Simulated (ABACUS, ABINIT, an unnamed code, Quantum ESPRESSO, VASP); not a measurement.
# RaF2: programs and potentials compared

```xyz
3
Lattice="0.0000 3.1840 3.1840 3.1840 0.0000 3.1840 3.1840 3.1840 0.0000" Properties=species:S:1:pos:R:3 pbc="T T T"
Ra    0.0000    0.0000    0.0000
F     4.7760    4.7760    4.7760
F     1.5920    1.5920    1.5920
```

Alike in all runs: task single point; functional PBE; k mesh 7 × 7 × 7; occupations fermi-dirac, width 0.05 eV; no spin polarisation; no spin-orbit coupling. Pressure is positive in compression and, in plane waves, holds the error of the finite cutoff.

```json
{"program and potentials": "ABINIT, PseudoDojo NC SR PBE v0.4.1 standard with unnamed-code NC actinides", "plane-wave cutoff (eV)": "1143", "notes": "11.33 valence electrons an atom on average", "pressure (GPa)": "1.72"}
{"program and potentials": "ABACUS, PseudoDojo NC SR 0.4.1 PBE standard, unnamed-code NC actinides, plane waves", "plane-wave cutoff (eV)": "1143", "notes": "11.33 valence electrons an atom on average", "pressure (GPa)": "1.72"}
{"program and potentials": "Quantum ESPRESSO, SSSP 1.3 efficiency PBE", "plane-wave cutoff (eV)": "1075", "notes": "11.33 valence electrons an atom on average", "pressure (GPa)": "1.68"}
{"program and potentials": "unnamed code, all-electron LAPW, scalar-relativistic", "plane-wave cutoff (eV)": "-", "notes": "-", "pressure (GPa)": "1.82"}
{"program and potentials": "VASP, PBE PAW files F, Ra_sv, 520 eV", "plane-wave cutoff (eV)": "520", "notes": "8 valence electrons an atom on average", "pressure (GPa)": "1.79"}
```

The pressure spans 1.68 (Quantum ESPRESSO, SSSP 1.3 efficiency PBE) to 1.82 GPa (unnamed code, all-electron LAPW, scalar-relativistic), with all-electron results at 1.82.

The functional is the same throughout but for its coding, so the spread measures potentials, basis and numerics; runs on potential files found faulty are left out.

Run times:

|  | ABINIT | unnamed code | ABACUS | Quantum ESPRESSO | VASP |
| --- | --- | --- | --- | --- | --- |
| wall time | - | 4.7 s | - | - | - |
| run on | 1 thread | 2 threads | 4 cores (one MPI rank each) | 2 threads | 1 core |
| processor | Arm Neoverse V1 | Arm Neoverse V2 | Intel Xeon Platinum 8488C (Sapphire Rapids) | AMD EPYC 9R45 (Zen 5) | Intel Xeon Platinum 8488C (Sapphire Rapids) |
| launch command | `abinit run.abi > log 2>&1` | `dft run input.yaml --threads 2 --pin off --max-ram 5120MiB --backend cpu --events-out ev --progress --plain --runs-dir out` | `OMP_NUM_THREADS=1 mpirun -np 4 abacus > log` | several commands | `mpirun -np 1 vasp_std > vasp.out` |

Each time is that of a single run on a shared host, so it is rough. A time includes anything else that the run computed. The unnamed code was a development build. Quantum ESPRESSO was version 7.5.
